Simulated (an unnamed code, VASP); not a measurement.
# SnTeSe: VASP beside the unnamed code

Aim: how closely do two programs agree when they are given the same cell, functional and k mesh? The cell is taken from a series of runs on this material, whose earlier steps may have relaxed, scaled, displaced or heated it; both programs get it as it stands.

Main program and level: unnamed code; plane waves, with VASP 6.6.1 beside it; PBE.

## Step 1: Starting point

The cell holds 3 atoms: 1 Sn, 1 Se and 1 Te. Cell: a = 3.993 Å, b = 3.993 Å, c = 30.000 Å, α = 90.0°, β = 90.0°, γ = 120.0°. Vacuum lies along c.

## Step 2: VASP: zone-centre phonons, PBE

Second derivatives magnify differences that forces hide, and they need a tight electronic threshold.

Lines of VASP's logs that name or quote its potential files are left out.

INCAR reads:

```
SYSTEM = SnTeSe
PREC = Accurate
ENCUT = 500
EDIFF = 1E-08
NELM = 120
ISMEAR = 1
SIGMA = 0.2
LREAL = .FALSE.
ALGO = Normal
GGA = PE
NBANDS = 19
LORBIT = 11
LWAVE = .FALSE.
LCHARG = .FALSE.
ISIF = 2
IBRION = 8
LASPH = .TRUE.
GGA_COMPAT = .FALSE.
NELMDL = -8
KPAR = 2
```

POSCAR reads:

```
SnTeSe
1.0
    3.9926122787      0.0000000000      0.0000000000
   -1.9963061393      3.4577036608      0.0000000000
    0.0000000000      0.0000000000     30.0000000000
Sn Se Te
1 1 1
Direct
    0.0000000000      0.0000000000      0.3352935155
    0.3333333333      0.6666666667      0.3873331726
    0.6666666667      0.3333333333      0.2740399784
```

KPOINTS reads:

```
Automatic mesh
0
Gamma
12 12 1
0 0 0
```

The projector-augmented-wave data sets are Sn_d, Se and Te (PBE family, release 64).

Command:

```sh
mpirun -np 2 vasp_std
```

Numbers of over 12 decimals in the logs are rounded to 6 here.

Output:

```text
[banner, memory and clock lines left out]
running    2 mpi-ranks, on    1 nodes
 distrk:  each k-point on    1 cores,    2 groups
 distr:  one band on    1 cores,    1 groups

 POSCAR found type information on POSCAR SnSeTe
 POSCAR found :  3 types and       3 ions
 LDA part: xc-table for (Slater+PW92), standard interpolation
 POSCAR, INCAR and KPOINTS ok, starting setup
 FFT: planning ... GRIDC
 FFT: planning ... GRID_SOFT
 FFT: planning ... GRID
 WAVECAR not read
 entering main loop
       N       E                     dE             d eps       ncg     rms          rms(c)
DAV:   1     0.167553109667E+03    0.16755E+03   -0.99361E+03   874   0.968E+02
DAV:   2     0.735226335783E+01   -0.16020E+03   -0.15673E+03   970   0.209E+02
DAV:   3    -0.107210732298E+02   -0.18073E+02   -0.18013E+02   971   0.815E+01
DAV:   4    -0.111878588937E+02   -0.46679E+00   -0.46587E+00   985   0.158E+01
DAV:   5    -0.112002872070E+02   -0.12428E-01   -0.12428E-01  1061   0.239E+00
DAV:   6    -0.112004084482E+02   -0.12124E-03   -0.12124E-03  1045   0.216E-01
DAV:   7    -0.112004133332E+02   -0.48850E-05   -0.48852E-05  1091   0.395E-02
DAV:   8    -0.112004134116E+02   -0.78422E-07   -0.77743E-07  1058   0.491E-03    0.575E+00
DAV:   9    -0.110229234835E+02    0.17749E+00   -0.57071E-01   954   0.618E+00    0.350E+00
DAV:  10    -0.110184795427E+02    0.44439E-02   -0.27646E-01   813   0.319E+00    0.802E-01
DAV:  11    -0.110122481752E+02    0.62314E-02   -0.60786E-02   900   0.141E+00    0.300E-01
DAV:  12    -0.110114975765E+02    0.75060E-03   -0.45362E-03   873   0.535E-01    0.208E-01
DAV:  13    -0.110114957280E+02    0.18486E-05   -0.14655E-03   893   0.189E-01    0.789E-02
DAV:  14    -0.110114755629E+02    0.20165E-04   -0.47999E-04   906   0.105E-01    0.298E-02
[...]
DAV:  24    -0.110117053313E+02   -0.21751E-05   -0.63200E-08   734   0.705E-04    0.196E-04
DAV:  25    -0.110117060234E+02   -0.69209E-06   -0.31350E-09   803   0.243E-04    0.201E-04
DAV:  26    -0.110117067297E+02   -0.70634E-06   -0.70191E-09   646   0.214E-04    0.830E-05
DAV:  27    -0.110117069414E+02   -0.21170E-06   -0.65469E-11   809   0.129E-04    0.510E-05
DAV:  28    -0.110117070676E+02   -0.12617E-06    0.18730E-10   707   0.945E-05    0.140E-05
DAV:  29    -0.110117070973E+02   -0.29684E-07    0.11735E-09   807   0.438E-05    0.134E-05
DAV:  30    -0.110117071073E+02   -0.10015E-07    0.12681E-09   701   0.215E-05    0.834E-06
DAV:  31    -0.110117071119E+02   -0.45629E-08    0.12933E-09   663   0.184E-05
   1 F= -.11011707E+02 E0= -.11011275E+02  d E =-.129700E-02
 Linear response reoptimize wavefunctions to high precision
DAV:   1    -0.110117071140E+02   -0.21291E-08    0.13080E-09   746   0.111E-05
DAV:   2    -0.110117071141E+02   -0.11096E-09    0.13092E-09   517   0.450E-06
DAV:   3    -0.110117071141E+02    0.40018E-10    0.13042E-09   517   0.247E-06
 Linear response DOF=           6
 Linear response progress:
  Degree of freedom:   1/  6
       N       E                     dE             d eps       ncg     rms          rms(c)
RMM:   1    -0.209824827801E+00   -0.20982E+00    0.62980E-01  3327   0.126E+01
RMM:   2    -0.215261581084E+00   -0.54368E-02   -0.14361E-02  5099   0.870E-01    0.772E-02
RMM:   3    -0.215177822098E+00    0.83759E-04   -0.12163E-03  5579   0.240E-01    0.404E-02
RMM:   4    -0.214964093188E+00    0.21373E-03   -0.12121E-04  5712   0.769E-02    0.197E-02
RMM:   5    -0.214848415143E+00    0.11568E-03   -0.20839E-05  5510   0.322E-02    0.502E-03
RMM:   6    -0.214848504189E+00   -0.89046E-07   -0.50102E-06  6253   0.122E-02    0.267E-03
RMM:   7    -0.214856458977E+00   -0.79548E-05   -0.15639E-06  6041   0.477E-03    0.249E-04
RMM:   8    -0.214856257429E+00    0.20155E-06   -0.22939E-07  6352   0.196E-03    0.256E-04
RMM:   9    -0.214857777904E+00   -0.15205E-05   -0.89025E-08  6116   0.869E-04    0.409E-05
RMM:  10    -0.214857793488E+00   -0.15584E-07   -0.10412E-07  6536   0.394E-04    0.145E-05
RMM:  11    -0.214857728404E+00    0.65084E-07   -0.44046E-08  6332   0.193E-04    0.111E-05
RMM:  12    -0.214857712714E+00    0.15690E-07   -0.63955E-08  6332   0.992E-05    0.380E-06
RMM:  13    -0.214857680389E+00    0.32325E-07   -0.10131E-08  6422   0.542E-05    0.211E-06
RMM:  14    -0.214857655376E+00    0.25013E-07   -0.18026E-09  6261   0.310E-05    0.137E-06
RMM:  15    -0.214857648871E+00    0.65050E-08   -0.20146E-09  5834   0.185E-05    0.117E-06
 first order change of Fermi-energy  -0.31815E-04
 force on displaced ion       1 direction 1 :  -3.281  -0.000  -0.000
 Linear response progress:
  Degree of freedom:   2/  6
       N       E                     dE             d eps       ncg     rms          rms(c)
RMM:   1    -0.234794580267E+00   -0.23479E+00    0.61980E-01   863   0.127E+01
RMM:   2    -0.239300679752E+00   -0.45061E-02   -0.16132E-02  1314   0.872E-01    0.114E-01
RMM:   3    -0.238464723160E+00    0.83596E-03   -0.15735E-03  1477   0.256E-01    0.728E-02
RMM:   4    -0.238144909223E+00    0.31981E-03   -0.21408E-04  1416   0.958E-02    0.430E-02
RMM:   5    -0.237751932171E+00    0.39298E-03   -0.75888E-05  1442   0.569E-02    0.130E-02
RMM:   6    -0.237734166770E+00    0.17765E-04   -0.12024E-05  1554   0.211E-02    0.685E-03
RMM:   7    -0.237788331774E+00   -0.54165E-04   -0.25277E-06  1502   0.931E-03    0.154E-03
[...]
RMM:  13    -0.237791333845E+00    0.98596E-06    0.28041E-08  1481   0.281E-04    0.289E-05
RMM:  14    -0.237791334096E+00   -0.25081E-09   -0.43865E-08  1596   0.132E-04    0.216E-05
 first order change of Fermi-energy   0.12370E+01
 force on displaced ion       1 direction 3 :  -0.000  -0.000 -10.488
 Linear response progress:
  Degree of freedom:   3/  6
       N       E                     dE             d eps       ncg     rms          rms(c)
RMM:   1    -0.803780722167E-01   -0.80378E-01    0.81908E-02  6430   0.137E+00
RMM:   2    -0.795900853643E-01    0.78799E-03   -0.27480E-03  4763   0.269E-01    0.832E-02
RMM:   3    -0.797777991671E-01   -0.18771E-03   -0.18458E-04  5385   0.771E-02    0.438E-02
RMM:   4    -0.800487748383E-01   -0.27098E-03   -0.52827E-05  5453   0.421E-02    0.709E-03
RMM:   5    -0.800725716966E-01   -0.23797E-04   -0.46167E-06  5896   0.131E-02    0.353E-03
RMM:   6    -0.800670036452E-01    0.55681E-05   -0.46282E-07  5742   0.340E-03    0.111E-03
RMM:   7    -0.800720553169E-01   -0.50517E-05   -0.13858E-07  5805   0.120E-03    0.397E-04
RMM:   8    -0.800732899256E-01   -0.12346E-05   -0.29295E-08  5861   0.460E-04    0.603E-05
RMM:   9    -0.800732716015E-01    0.18324E-07    0.15146E-07  6239   0.161E-04    0.206E-05
RMM:  10    -0.800732004168E-01    0.71185E-07   -0.27665E-08  6144   0.535E-05    0.814E-06
RMM:  11    -0.800732060671E-01   -0.56503E-08   -0.29356E-08  5997   0.183E-05    0.493E-06
 first order change of Fermi-energy   0.59408E-04
 force on displaced ion       2 direction 1 :  -2.278  -0.000  -0.000
 Linear response progress:
  Degree of freedom:   4/  6
       N       E                     dE             d eps       ncg     rms          rms(c)
RMM:   1    -0.112032221361E+00   -0.11203E+00    0.83385E-02  1607   0.142E+00
RMM:   2    -0.110516276168E+00    0.15159E-02   -0.25364E-03  1314   0.242E-01    0.809E-02
RMM:   3    -0.110289953077E+00    0.22632E-03   -0.24354E-04  1397   0.821E-02    0.424E-02
RMM:   4    -0.110247113569E+00    0.42840E-04   -0.59128E-05  1301   0.396E-02    0.259E-02
RMM:   5    -0.110223671577E+00    0.23442E-04   -0.32516E-05  1402   0.316E-02    0.874E-03
RMM:   6    -0.110219246906E+00    0.44247E-05   -0.25341E-06  1463   0.100E-02    0.378E-03
RMM:   7    -0.110218420795E+00    0.82611E-06   -0.46175E-07  1434   0.360E-03    0.894E-04
RMM:   8    -0.110220646768E+00   -0.22260E-05   -0.48291E-08  1355   0.141E-03    0.347E-04
RMM:   9    -0.110222257159E+00   -0.16104E-05   -0.51029E-08  1442   0.761E-04    0.169E-04
RMM:  10    -0.110224115535E+00   -0.18584E-05   -0.13856E-07  1377   0.646E-04    0.819E-05
RMM:  11    -0.110225475915E+00   -0.13604E-05   -0.30539E-07  1444   0.420E-04    0.561E-05
RMM:  12    -0.110226115606E+00   -0.63969E-06   -0.59056E-08  1472   0.262E-04    0.278E-05
RMM:  13    -0.110226104849E+00    0.10758E-07    0.52578E-08  1531   0.119E-04    0.148E-05
RMM:  14    -0.110226133571E+00   -0.28722E-07   -0.58091E-08  1446   0.891E-05    0.823E-06
RMM:  15    -0.110226132028E+00    0.15424E-08    0.62592E-08  1434   0.484E-05    0.502E-06
 first order change of Fermi-energy  -0.27661E+00
 force on displaced ion       2 direction 3 :  -0.000   0.000  -7.392
 Linear response progress:
  Degree of freedom:   5/  6
       N       E                     dE             d eps       ncg     rms          rms(c)
RMM:   1    -0.436271086820E-01   -0.43627E-01    0.30848E-02  6337   0.885E-01
RMM:   2    -0.433674857878E-01    0.25962E-03   -0.20264E-03  4989   0.235E-01    0.588E-02
RMM:   3    -0.434869557703E-01   -0.11947E-03   -0.14108E-04  5476   0.694E-02    0.405E-02
RMM:   4    -0.436033202558E-01   -0.11636E-03   -0.18171E-05  5593   0.271E-02    0.138E-02
RMM:   5    -0.436605839723E-01   -0.57264E-04   -0.24061E-06  5693   0.105E-02    0.278E-03
RMM:   6    -0.436614644330E-01   -0.88046E-06   -0.25762E-07  5632   0.374E-03    0.454E-04
RMM:   7    -0.436626953416E-01   -0.12309E-05   -0.54144E-08  5879   0.102E-03    0.222E-04
RMM:   8    -0.436632981223E-01   -0.60278E-06   -0.73269E-08  5763   0.356E-04    0.520E-05
RMM:   9    -0.436633609195E-01   -0.62797E-07    0.17156E-07  6347   0.117E-04    0.257E-05
RMM:  10    -0.436633375288E-01    0.23391E-07   -0.16723E-08  5780   0.404E-05    0.102E-05
RMM:  11    -0.436633375433E-01   -0.14410E-10   -0.29968E-08  5560   0.203E-05    0.281E-06
 first order change of Fermi-energy  -0.32951E-04
 force on displaced ion       3 direction 1 :  -1.814  -0.000   0.000
 Linear response progress:
  Degree of freedom:   6/  6
       N       E                     dE             d eps       ncg     rms          rms(c)
RMM:   1    -0.758330612992E-01   -0.75833E-01    0.45534E-02  1618   0.100E+00
RMM:   2    -0.751825081087E-01    0.65055E-03   -0.21484E-03  1381   0.223E-01    0.890E-02
RMM:   3    -0.750440668961E-01    0.13844E-03   -0.19558E-04  1334   0.742E-02    0.600E-02
RMM:   4    -0.751111112924E-01   -0.67044E-04   -0.48366E-05  1318   0.349E-02    0.332E-02
RMM:   5    -0.750966717999E-01    0.14439E-04   -0.12575E-05  1402   0.202E-02    0.113E-02
RMM:   6    -0.750951114503E-01    0.15603E-05   -0.11048E-06  1350   0.682E-03    0.740E-03
RMM:   7    -0.750936588320E-01    0.14526E-05   -0.43282E-07  1400   0.405E-03    0.158E-03
RMM:   8    -0.750947155126E-01   -0.10567E-05   -0.37965E-08  1471   0.117E-03    0.458E-04
RMM:   9    -0.750972306617E-01   -0.25151E-05   -0.55425E-08  1422   0.809E-04    0.240E-04
RMM:  10    -0.750979477173E-01   -0.71706E-06   -0.47519E-08  1488   0.299E-04    0.126E-04
RMM:  11    -0.750992492511E-01   -0.13015E-05   -0.35593E-08  1356   0.466E-04    0.932E-05
RMM:  12    -0.750992806149E-01   -0.31364E-07   -0.29013E-07  1549   0.146E-04    0.371E-05
RMM:  13    -0.750996946016E-01   -0.41399E-06    0.53917E-08  1440   0.181E-04    0.236E-05
RMM:  14    -0.750996775575E-01    0.17044E-07    0.19263E-07  1451   0.677E-05    0.171E-05
RMM:  15    -0.750996667170E-01    0.10840E-07   -0.12257E-07  1478   0.743E-05    0.130E-05
RMM:  16    -0.750996877792E-01   -0.21062E-07    0.77113E-08  1415   0.302E-05    0.554E-06
RMM:  17    -0.750997048056E-01   -0.17026E-07    0.35587E-09  1457   0.326E-05    0.263E-06
RMM:  18    -0.750997155712E-01   -0.10766E-07    0.31642E-08  1375   0.122E-05    0.139E-06
RMM:  19    -0.750997189301E-01   -0.33589E-08    0.31776E-09  1347   0.115E-05    0.195E-06
 first order change of Fermi-energy  -0.96083E+00
 force on displaced ion       3 direction 3 :  -0.000   0.000  -5.118
 Linear response finished
```

From OUTCAR (step 2):

```text
ion  position               nearest neighbor table
   1  0.000  0.000  0.335-   2 2.78   2 2.78   2 2.78   3 2.95   3 2.95   3 2.95
   2  0.333  0.667  0.387-   1 2.78   1 2.78   1 2.78
   3  0.667  0.333  0.274-   1 2.95   1 2.95   1 2.95

  LATTYP: Found a hexagonal cell.
 ALAT       =     3.9926122787
 C/A-ratio  =     7.5138776084

 Subroutine GETGRP returns: Found  6 space group operations
 (whereof  6 operations were pure point group operations)

The static configuration has the point symmetry C_3v.

 Found     19 irreducible k-points:

   k-points           NKPTS =     19   k-points in BZ     NKDIM =     19   number of bands    NBANDS=     19

   dimension x,y,z NGX =    30 NGY =   30 NGZ =  224
   dimension x,y,z NGXF=    60 NGYF=   60 NGZF=  448

   ENCUT  =  500.0 eV  36.75 Ry    6.06 a.u.   7.28  7.28 54.70*2*pi/ulx,y,z

   NELECT =      26.0000    total number of electrons

 k-points in reciprocal lattice and weights: Automatic mesh
   0.00000000  0.00000000  0.00000000       0.007
   0.08333333  0.00000000  0.00000000       0.042
   0.16666667  0.00000000  0.00000000       0.042
   0.25000000  0.00000000  0.00000000       0.042
   0.33333333  0.00000000  0.00000000       0.042
   0.41666667  0.00000000  0.00000000       0.042
   0.50000000  0.00000000  0.00000000       0.021
   0.08333333  0.08333333  0.00000000       0.042
   0.16666667  0.08333333  0.00000000       0.083
[...]
0.33333333  0.25000000  0.00000000       0.083
   0.33333333  0.33333333  0.00000000       0.014

 average (electrostatic) potential at core
       1-110.2815       2 -61.0965       3 -96.9788

  Total        0.0098258      0.0098258      0.0316852      0.0000000      0.0000000      0.0000000
  in kB        0.0380112      0.0380112      0.1225747      0.0000000      0.0000000      0.0000000
  external PRESSURE =       0.0661990 kB  Pullay stress =       0.0000000 kB

  energy-cutoff  :      500.00
  volume of cell :      414.16
      direct lattice vectors                 reciprocal lattice vectors
     3.992612279  0.000000000  0.000000000     0.250462587  0.144604642  0.000000000
    -1.996306139  3.457703661  0.000000000     0.000000000  0.289209284  0.000000000
     0.000000000  0.000000000 30.000000000     0.000000000  0.000000000  0.033333333

 POSITION                                       TOTAL-FORCE (eV/Angst)
 -----------------------------------------------------------------------------------
      0.00000      0.00000     10.05881        -0.000000     -0.000000     -0.007339
     -0.00000      2.30514     11.62000         0.000000      0.000000      0.016893
      1.99631      1.15257      8.22120        -0.000000     -0.000000     -0.009554
 -----------------------------------------------------------------------------------
    total drift:                                0.000000      0.000000     -0.000814

 Eigenvectors and eigenvalues of the dynamical matrix
 ----------------------------------------------------

   1 f  =    6.235264 THz    39.177319 2PiTHz  207.986021 cm-1    25.786968 meV
             X         Y         Z           dx          dy          dz
      0.000000  0.000000 10.058805    -0.000000    0.000000   -0.708994
     -0.000000  2.305136 11.619995    -0.000000    0.000000    0.691396
      1.996306  1.152568  8.221199     0.000000   -0.000000    0.138917

   2 f  =    3.924163 THz    24.656246 2PiTHz  130.896004 cm-1    16.229029 meV
             X         Y         Z           dx          dy          dz
      0.000000  0.000000 10.058805    -0.000000    0.000000    0.364853
     -0.000000  2.305136 11.619995     0.000000   -0.000000    0.528195
      1.996306  1.152568  8.221199     0.000000   -0.000000   -0.766741

   3 f  =    3.448398 THz    21.666922 2PiTHz  115.026167 cm-1    14.261421 meV
             X         Y         Z           dx          dy          dz
      0.000000  0.000000 10.058805    -0.579764   -0.424206    0.000000
     -0.000000  2.305136 11.619995     0.544803    0.398626    0.000000
      1.996306  1.152568  8.221199     0.135551    0.099181   -0.000000

   4 f  =    3.448398 THz    21.666922 2PiTHz  115.026167 cm-1    14.261421 meV
             X         Y         Z           dx          dy          dz
      0.000000  0.000000 10.058805    -0.424206    0.579764   -0.000000
     -0.000000  2.305136 11.619995     0.398626   -0.544803   -0.000000
      1.996306  1.152568  8.221199     0.099181   -0.135551    0.000000

   5 f  =    2.321649 THz    14.587351 2PiTHz   77.441875 cm-1     9.601565 meV
             X         Y         Z           dx          dy          dz
      0.000000  0.000000 10.058805    -0.273440   -0.200075   -0.000000
     -0.000000  2.305136 11.619995    -0.444205   -0.325023   -0.000000
      1.996306  1.152568  8.221199     0.615807    0.450583   -0.000000

   6 f  =    2.321649 THz    14.587351 2PiTHz   77.441875 cm-1     9.601565 meV
             X         Y         Z           dx          dy          dz
      0.000000  0.000000 10.058805    -0.200075    0.273440    0.000000
     -0.000000  2.305136 11.619995    -0.325023    0.444205    0.000000
      1.996306  1.152568  8.221199     0.450583   -0.615807    0.000000

   7 f/i=    0.004424 THz     0.027797 2PiTHz    0.147568 cm-1     0.018296 meV
             X         Y         Z           dx          dy          dz
      0.000000  0.000000 10.058805     0.000000   -0.000000    0.603497
     -0.000000  2.305136 11.619995     0.000000   -0.000000    0.492931
      1.996306  1.152568  8.221199     0.000000   -0.000000    0.626746

   8 f/i=    0.013979 THz     0.087836 2PiTHz    0.466305 cm-1     0.057814 meV
             X         Y         Z           dx          dy          dz
      0.000000  0.000000 10.058805     0.305131   -0.525375   -0.000000
     -0.000000  2.305136 11.619995     0.246721   -0.424805   -0.000000
      1.996306  1.152568  8.221199     0.313458   -0.539713   -0.000000

   9 f/i=    0.013979 THz     0.087836 2PiTHz    0.466305 cm-1     0.057814 meV
             X         Y         Z           dx          dy          dz
      0.000000  0.000000 10.058805    -0.525375   -0.305131   -0.000000
     -0.000000  2.305136 11.619995    -0.424805   -0.246721   -0.000000
      1.996306  1.152568  8.221199    -0.539713   -0.313458   -0.000000

 ELASTIC MODULI CONTR FROM IONIC RELAXATION (kBar)
 Direction    XX          YY          ZZ          XY          YZ          ZX
 --------------------------------------------------------------------------------
 XX         -47.8576    -25.8260    -73.0432     -0.0000     12.0562      0.0000
 YY         -25.8260    -47.8576    -73.0432     -0.0000    -12.0562     -0.0000
 ZZ         -73.0432    -73.0432   -157.1502     -0.0000      0.0000      0.0000
 XY          -0.0000     -0.0000     -0.0000    -11.0158     -0.0000     22.5715
 YZ          12.0562    -12.0562      0.0000     -0.0000    -26.7677     -0.0000
 ZX           0.0000     -0.0000      0.0000     22.5715     -0.0000    -75.2738
 --------------------------------------------------------------------------------
```

(Continued in part 2 of 2.)

[Lines on the potential files, build, host, timing and source positions are cut from VASP's logs without a mark.]

[Logs are printed without paths, hosts, clocks, repeated set-up lines and the standing remarks that a program may print on its own settings, such as how far it seeks lower states.]

[Hosts, paths, dates, database ids (printed as entryN), source tags and the programs' standing remarks are cut or masked in the printed files.]

[VASP runs that did not converge can be left out without a line of their own.]
